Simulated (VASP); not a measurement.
```
CELL_PARAMETERS angstrom
      0.00000     2.96851     2.96851
      2.96851     0.00000     2.96851
      2.96851     2.96851     0.00000
ATOMIC_POSITIONS crystal
  Cu 0.99158 0.99158 0.00842
  I  0.25000 0.25000 0.25000
```

Method: PBEsol GGA, VASP's PBE PAW potentials (set 64) (plane waves; VASP). Run with 480 eV cut-off, 8×8×8 Γ-centred mesh, Gaussian smearing of 0.050 eV, potentials Cu I.

Problem. Which forces act on the atoms, in eV/Å?

Solution. 
```tsv
atom	Fx	Fy	Fz
Cu1	0.000	0.000	0.165
I2	0.000	0.000	-0.165
```

Problem. Give the stress tensor in GPa (positive for a compressed cell).

Solution. 
```
 0.16  -0.70   0.00
-0.70   0.16   0.00
 0.00   0.00   0.12
```
The pressure is its mean diagonal, 0.15 GPa.

The compound is CuI in the zinc blende structure. This cell was strained or had an atom moved on purpose.
